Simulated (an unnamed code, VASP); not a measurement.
# GaP (GaP(110)) in two plane-wave programs

Aim: how closely do two programs agree when they are given the same cell, functional and k mesh? The structure shown is the end of the VASP relaxation below.

Program: the unnamed code. Level of theory: plane waves, with VASP 6.6.1 beside it; single point at PBE and band structure at PBE. Results are calculated unless marked as measured.

### Step 1. Set-up

The cell holds 18 atoms: 9 Ga and 9 P. Cell: a = 3.952 Å, b = 5.589 Å, c = 31.577 Å, α = 90.0°, β = 90.0°, γ = 90.0°. It derives from GaP. As first built, before any earlier steps moved the atoms: 9 layers, strained by +1 % in the plane. Vacuum lies along c.

### Step 2. VASP: relaxation, PBE

This run makes the geometry at which the two programs are then compared.

Lines of VASP's logs that name or quote its potential files are left out.

File INCAR:

```
SYSTEM = GaP
PREC = Normal
ENCUT = 320
EDIFF = 1E-05
NELM = 120
ISMEAR = 0
SIGMA = 0.03
LREAL = Auto
ALGO = Fast
GGA = PE
NBANDS = 54
LORBIT = 11
LWAVE = .FALSE.
LCHARG = .FALSE.
KPAR = 2
NCORE = 2
IBRION = 2
NSW = 60
ISIF = 2
EDIFFG = -0.03
POTIM = 0.4
MAXMIX = 40
IDIPOL = 3
LDIPOL = .TRUE.
DIPOL = 0.5 0.5 0.5
```

File POSCAR:

```
GaP
1.0
    3.9521941169      0.0000000000      0.0000000000
    0.0000000000      5.5892465213      0.0000000000
    0.0000000000      0.0000000000     31.5767805504
Ga P
9 9
Direct
    0.0000000000      0.0000000000      0.2533507200
    0.5000000000      0.5000000000      0.3150130400
    0.0000000000      0.0000000000      0.3766753600
    0.5000000000      0.5000000000      0.4383376800
    0.0000000000      0.0000000000      0.5000000000
    0.5000000000      0.5000000000      0.5616623200
    0.0000000000      0.0000000000      0.6233246400
    0.5000000000      0.5000000000      0.6849869600
    0.0000000000      0.0000000000      0.7466492800
    0.0000000000      0.7500000000      0.3150130400
    0.5000000000      0.2500000000      0.2533507200
    0.0000000000      0.7500000000      0.4383376800
    0.5000000000      0.2500000000      0.3766753600
    0.0000000000      0.7500000000      0.5616623200
    0.5000000000      0.2500000000      0.5000000000
    0.0000000000      0.7500000000      0.6849869600
    0.5000000000      0.2500000000      0.6233246400
    0.5000000000      0.2500000000      0.7466492800
```

File KPOINTS:

```
Automatic mesh
0
Gamma
6 5 1
0 0 0
```

The projector-augmented-wave data sets are Ga and P (PBE family, release 64).

The run is started by

```console
$ mpirun -np 4 vasp_std
```

Numbers of over 12 decimals in the logs are rounded to 6 here.

The log of the run:

```text
[banner, memory and clock lines left out]
running    4 mpi-ranks, on    1 nodes
 distrk:  each k-point on    2 cores,    2 groups
 distr:  one band on    2 cores,    1 groups

 POSCAR found type information on POSCAR GaP
 POSCAR found :  2 types and      18 ions
 LDA part: xc-table for (Slater+PW92), standard interpolation
 POSCAR, INCAR and KPOINTS ok, starting setup
 FFT: planning ... GRIDC
 FFT: planning ... GRID_SOFT
 FFT: planning ... GRID
 WAVECAR not read
 entering main loop
       N       E                     dE             d eps       ncg     rms          rms(c)
DAV:   1     0.292940509687E+03    0.29294E+03   -0.19078E+04  1304   0.696E+02
DAV:   2    -0.462671016464E+02   -0.33921E+03   -0.32659E+03  1732   0.155E+02
DAV:   3    -0.803062018049E+02   -0.34039E+02   -0.33595E+02  1560   0.505E+01
DAV:   4    -0.816871846618E+02   -0.13810E+01   -0.13766E+01  1856   0.115E+01
DAV:   5    -0.817289450380E+02   -0.41760E-01   -0.41734E-01  1736   0.189E+00    0.142E+01
RMM:   6    -0.788155977422E+02    0.29133E+01   -0.40413E+00  1296   0.437E+00    0.833E+00
RMM:   7    -0.785493774674E+02    0.26622E+00   -0.44800E+00  1296   0.455E+00    0.263E+00
RMM:   8    -0.784522045661E+02    0.97173E-01   -0.81484E-01  1297   0.236E+00    0.670E-01
RMM:   9    -0.784258079386E+02    0.26397E-01   -0.69774E-02  1329   0.834E-01    0.275E-01
RMM:  10    -0.784292483148E+02   -0.34404E-02   -0.25800E-02  1511   0.409E-01    0.224E-01
RMM:  11    -0.784287330822E+02    0.51523E-03   -0.50546E-03  1301   0.197E-01    0.815E-02
RMM:  12    -0.784293645820E+02   -0.63150E-03   -0.18347E-03  1364   0.121E-01    0.519E-02
RMM:  13    -0.784296011067E+02   -0.23652E-03   -0.48274E-04  1481   0.580E-02    0.344E-02
RMM:  14    -0.784298265974E+02   -0.22549E-03   -0.19671E-04  1271   0.324E-02    0.170E-02
RMM:  15    -0.784298984982E+02   -0.71901E-04   -0.55700E-05  1017   0.165E-02    0.989E-03
RMM:  16    -0.784300257457E+02   -0.12725E-03   -0.32309E-05   951   0.133E-02    0.130E-02
RMM:  17    -0.784300618845E+02   -0.36139E-04   -0.23011E-05   918   0.950E-03    0.446E-03
RMM:  18    -0.784300865318E+02   -0.24647E-04   -0.10517E-05   894   0.670E-03    0.477E-03
RMM:  19    -0.784301086914E+02   -0.22160E-04   -0.35625E-06   824   0.425E-03    0.380E-03
RMM:  20    -0.784301312683E+02   -0.22577E-04   -0.17477E-06   566   0.289E-03    0.209E-03
RMM:  21    -0.784301489006E+02   -0.17632E-04   -0.14244E-06   628   0.297E-03    0.246E-03
RMM:  22    -0.784301588057E+02   -0.99051E-05   -0.48901E-07   475   0.233E-03
   1 F= -.78430159E+02 E0= -.78430159E+02  d E =-.784302E+02
[... from here on, the cycles between the ionic steps are left out ...]
   2 F= -.78906547E+02 E0= -.78906547E+02  d E =-.476388E+00
  13 F= -.79855820E+02 E0= -.79855820E+02  d E =-.360093E-02
  14 F= -.79855881E+02 E0= -.79855881E+02  d E =-.366168E-02
  15 F= -.79857794E+02 E0= -.79857794E+02  d E =-.191264E-02
  16 F= -.79859558E+02 E0= -.79859558E+02  d E =-.367695E-02
  17 F= -.79860929E+02 E0= -.79860929E+02  d E =-.137038E-02
  18 F= -.79862513E+02 E0= -.79862513E+02  d E =-.295517E-02
  19 F= -.79863305E+02 E0= -.79863305E+02  d E =-.791844E-03
  20 F= -.79863499E+02 E0= -.79863499E+02  d E =-.985825E-03
  21 F= -.79863478E+02 E0= -.79863478E+02  d E =-.964365E-03
  22 F= -.79863552E+02 E0= -.79863552E+02  d E =-.103886E-02
  23 F= -.79863543E+02 E0= -.79863543E+02  d E =-.102967E-02
  24 F= -.79863552E+02 E0= -.79863552E+02  d E =-.103888E-02
 curvature:  -0.29 expect dE=-0.899E-04 dE for cont linesearch -0.198E-06
 trial: gam= 0.34155 g(F)=  0.307E-03 g(S)=  0.000E+00 ort = 0.435E-04 (trialstep = 0.169E+01)
 search vector abs. value=  0.663E-03
 bond charge predicted
       N       E                     dE             d eps       ncg     rms          rms(c)
DAV:   1    -0.798637573075E+02   -0.20855E-03   -0.22490E-02  1308   0.433E-01    0.625E-02
RMM:   2    -0.798638204517E+02   -0.63144E-04   -0.14048E-03  1296   0.130E-01    0.410E-02
RMM:   3    -0.798638603727E+02   -0.39921E-04   -0.27325E-04  1349   0.614E-02    0.331E-02
RMM:   4    -0.798638692741E+02   -0.89014E-05   -0.46058E-05  1166   0.275E-02
  25 F= -.79863869E+02 E0= -.79863869E+02  d E =-.317037E-03
 trial-energy change:   -0.000317  1 .order   -0.000332   -0.000544   -0.000119
 step:   2.1611(harm=  2.1611)  dis= 0.00297  next Energy=   -79.863900 (dE=-0.348E-03)
 reached required accuracy - stopping structural energy minimisation
```

Hardware: 4 MPI ranks of Intel Xeon Platinum 8375C at 2.90GHz (Ice Lake), shared host.

OUTCAR, selected parts (step 2):

```text
ion  position               nearest neighbor table
   1  0.000  0.000  0.253-  10 2.40  11 2.42  11 2.42
   2  0.500  0.500  0.315-  11 2.40  13 2.40  10 2.42  10 2.42
   3  0.000  0.000  0.377-  12 2.40  10 2.40  13 2.42  13 2.42
   4  0.500  0.500  0.438-  13 2.40  15 2.40  12 2.42  12 2.42
   5  0.000  0.000  0.500-  12 2.40  14 2.40  15 2.42  15 2.42
   6  0.500  0.500  0.562-  17 2.40  15 2.40  14 2.42  14 2.42
   7  0.000  0.000  0.623-  14 2.40  16 2.40  17 2.42  17 2.42
   8  0.500  0.500  0.685-  18 2.40  17 2.40  16 2.42  16 2.42
   9  0.000  0.000  0.747-  16 2.40  18 2.42  18 2.42
  10  0.000  0.750  0.315-   1 2.40   3 2.40   2 2.42   2 2.42
  11  0.500  0.250  0.253-   2 2.40   1 2.42   1 2.42
  12  0.000  0.750  0.438-   3 2.40   5 2.40   4 2.42   4 2.42
  13  0.500  0.250  0.377-   4 2.40   2 2.40   3 2.42   3 2.42
  14  0.000  0.750  0.562-   7 2.40   5 2.40   6 2.42   6 2.42
  15  0.500  0.250  0.500-   4 2.40   6 2.40   5 2.42   5 2.42
  16  0.000  0.750  0.685-   9 2.40   7 2.40   8 2.42   8 2.42
  17  0.500  0.250  0.623-   6 2.40   8 2.40   7 2.42   7 2.42
  18  0.500  0.250  0.747-   8 2.40   9 2.42   9 2.42

  LATTYP: Found a simple orthorhombic cell.
 ALAT       =     3.9521941169
 B/A-ratio  =     1.4142135624
 C/A-ratio  =     7.9896836077

 Subroutine GETGRP returns: Found  4 space group operations
 (whereof  4 operations were pure point group operations)

The static configuration has the point symmetry C_2v.

 Found     12 irreducible k-points:

   k-points           NKPTS =     12   k-points in BZ     NKDIM =     12   number of bands    NBANDS=     54

   dimension x,y,z NGX =    18 NGY =   24 NGZ =  140
   dimension x,y,z NGXF=    36 NGYF=   48 NGZF=  280

   ENCUT  =  320.0 eV  23.52 Ry    4.85 a.u.   5.76  8.15 46.06*2*pi/ulx,y,z

   NELECT =      72.0000    total number of electrons

 k-points in reciprocal lattice and weights: Automatic mesh
   0.00000000  0.00000000  0.00000000       0.033
   0.16666667  0.00000000  0.00000000       0.067
   0.33333333  0.00000000  0.00000000       0.067
   0.50000000  0.00000000  0.00000000       0.033
   0.00000000  0.20000000  0.00000000       0.067
   0.16666667  0.20000000  0.00000000       0.133
   0.33333333  0.20000000  0.00000000       0.133
   0.50000000  0.20000000  0.00000000       0.067
   0.00000000  0.40000000  0.00000000       0.067
   0.16666667  0.40000000  0.00000000       0.133
   0.33333333  0.40000000  0.00000000       0.133
   0.50000000  0.40000000  0.00000000       0.067

 dipolmoment           0.000000      0.000000     -0.000000 electrons x Angstroem

 average (electrostatic) potential at core
       1 -18.0790       2 -17.8250       3 -17.8801       4 -17.8557       5 -17.8601
       6 -17.8557       7 -17.8801       8 -17.8250       9 -18.0790      10 -88.8276
      11 -88.3946      12 -88.8111      13 -88.7680      14 -88.8111      15 -88.7955
      16 -88.8276      17 -88.7680      18 -88.3946

 E-fermi :  -0.7484

 k-point     1 :       0.0000    0.0000    0.0000
  band No.  band energies     occupation
    ...
     32      -1.1642      2.00000
     33      -1.0175      2.00000
     34      -0.9955      2.00000
     35      -0.9635      2.00000
     36      -0.8775      2.00000
     37       0.6924      0.00000
     38       0.9201      0.00000
     39       0.9937      0.00000
     40       1.2607      0.00000
     41       1.3136      0.00000
    ...

 k-point     2 :       0.1667    0.0000    0.0000
  band No.  band energies     occupation
    ...
     32      -1.9653      2.00000
     33      -1.7001      2.00000
     34      -1.6026      2.00000
     35      -1.3503      2.00000
     36      -1.0967      2.00000
     37       1.3198      0.00000
     38       1.5493      0.00000
     39       1.7410      0.00000
     40       1.9385      0.00000
     41       2.1216      0.00000
    ...

 k-point     3 :       0.3333    0.0000    0.0000
  band No.  band energies     occupation
    ...
     32      -2.4797      2.00000
     33      -2.3271      2.00000
     34      -1.9708      2.00000
     35      -1.6376      2.00000
     36      -1.3489      2.00000
     37       0.7509      0.00000
     38       0.9007      0.00000
     39       1.2355      0.00000
     40       1.5365      0.00000
     41       1.7317      0.00000
    ...

  Total       -6.5356386     -3.6719906     -0.4115783      0.0000000      0.0000000      0.0000000
  in kB      -15.0120232     -8.4343722     -0.9453741      0.0000000      0.0000000      0.0000000
  external PRESSURE =      -8.1305899 kB  Pullay stress =       0.0000000 kB

  energy-cutoff  :      320.00
  volume of cell :      697.52
      direct lattice vectors                 reciprocal lattice vectors
     3.952194117  0.000000000  0.000000000     0.253024009  0.000000000  0.000000000
     0.000000000  5.589246521  0.000000000     0.000000000  0.178914993  0.000000000
     0.000000000  0.000000000 31.576780550     0.000000000  0.000000000  0.031668840

 POSITION                                       TOTAL-FORCE (eV/Angst)
 -----------------------------------------------------------------------------------
      0.00000      0.33531      8.43522        -0.000000     -0.001575     -0.000998
      1.97610      2.72471      9.85919        -0.000000      0.011400      0.023614
      0.00000      5.54566     11.91470        -0.000000     -0.019744      0.003520
      1.97610      2.73842     13.83273         0.000000     -0.009647     -0.006668
      0.00000      5.53939     15.78839        -0.000000      0.008144     -0.000000
      1.97610      2.73842     17.74405        -0.000000     -0.009647      0.006668
      0.00000      5.54566     19.66208        -0.000000     -0.019744     -0.003520
      1.97610      2.72471     21.71759        -0.000000      0.011400     -0.023614
      0.00000      0.33531     23.14156        -0.000000     -0.001575      0.000998
      3.95219      4.11288      9.95611        -0.000000      0.010193     -0.002616
      1.97610      1.47627      7.80251        -0.000000     -0.003064      0.008289
      0.00000      4.12480     13.84813        -0.000000      0.020228     -0.009223
      1.97610      1.35415     11.86982         0.000000     -0.012235     -0.003862
      0.00000      4.12480     17.72865        -0.000000      0.020228      0.009223
      1.97610      1.33678     15.78839        -0.000000      0.000745     -0.000000
      3.95219      4.11288     21.62067         0.000000      0.010193      0.002616
      1.97610      1.35415     19.70696        -0.000000     -0.012235      0.003862
      1.97610      1.47627     23.77427        -0.000000     -0.003064     -0.008289
 -----------------------------------------------------------------------------------
    total drift:                               -0.000000      0.044369      0.000005

  FREE ENERGIE OF THE ION-ELECTRON SYSTEM (eV)
  ---------------------------------------------------
  free  energy   TOTEN  =       -79.8638692741 eV

  energy  without entropy=      -79.8638692741  energy(sigma->0) =      -79.86386927

 reached required accuracy - stopping structural energy minimisation

 vacuum level on the upper side and lower side of the slab         4.507         4.507

 total charge
# of ion       s       p       d       tot
------------------------------------------
    1        1.134   1.034   0.120   2.288
    2        1.061   1.169   0.150   2.379
    3        1.063   1.176   0.145   2.385
    4        1.064   1.187   0.148   2.399
    5        1.064   1.190   0.149   2.403
    6        1.064   1.187   0.148   2.399
    7        1.063   1.176   0.145   2.385
    8        1.061   1.169   0.150   2.379
    9        1.134   1.034   0.120   2.288
   10        1.031   1.489   0.000   2.520
   11        1.072   1.411   0.000   2.484
   12        1.027   1.493   0.000   2.520
   13        1.029   1.485   0.000   2.515
   14        1.027   1.493   0.000   2.520
   15        1.027   1.492   0.000   2.519
   16        1.031   1.489   0.000   2.520
   17        1.029   1.485   0.000   2.515
   18        1.072   1.411   0.000   2.484
--------------------------------------------------
tot         19.056  23.570   1.275  43.902

[... 3 further parts left out ...]
```

CONTCAR:

```
GaP
   1.00000000000000
     3.9521941168999999    0.0000000000000000    0.0000000000000000
     0.0000000000000000    5.5892465212999998    0.0000000000000000
     0.0000000000000000    0.0000000000000000   31.5767805503999988
  Ga              P
     9     9
Direct
     0.0000000000000000    0.0599911368244035    0.2671335910622458
     0.5000000000000000    0.4874917172436330    0.3122291530262700
     0.0000000000000000    0.9922015367526771    0.3773247457024185
     0.5000000000000000    0.4899439956184581    0.4380666032332074
     0.0000000000000000    0.9910803453297801    0.5000000000000000
     0.5000000000000000    0.4899439956184581    0.5619333967667928
     0.0000000000000000    0.9922015367526771    0.6226752542975813
     0.5000000000000000    0.4874917172436330    0.6877708469737301
     0.0000000000000000    0.0599911368244034    0.7328664089377546
     1.0000000000000000    0.7358550812302608    0.3152985640455941
     0.5000000000000000    0.2641260045061475    0.2470964850358580
     0.0000000000000000    0.7379879314691669    0.4385542905373314
     0.5000000000000000    0.2422778610954035    0.3759033337541376
     0.0000000000000000    0.7379879314691669    0.5614457094626688
     0.5000000000000000    0.2391691251899187    0.5000000000000000
     1.0000000000000000    0.7358550812302608    0.6847014359544057
     0.5000000000000000    0.2422778610954035    0.6240966662458624
     0.5000000000000000    0.2641260045061475    0.7529035149641418
```

[end of part 1 of 3]

[Lines on the potential files, build, host, timing and source positions are cut from VASP's logs without a mark.]

[Logs are printed without paths, hosts, clocks, repeated set-up lines and the standing remarks that a program may print on its own settings, such as how far it seeks lower states.]

[Hosts, paths, dates, database ids (printed as entryN), source tags and the programs' standing remarks are cut or masked in the printed files.]
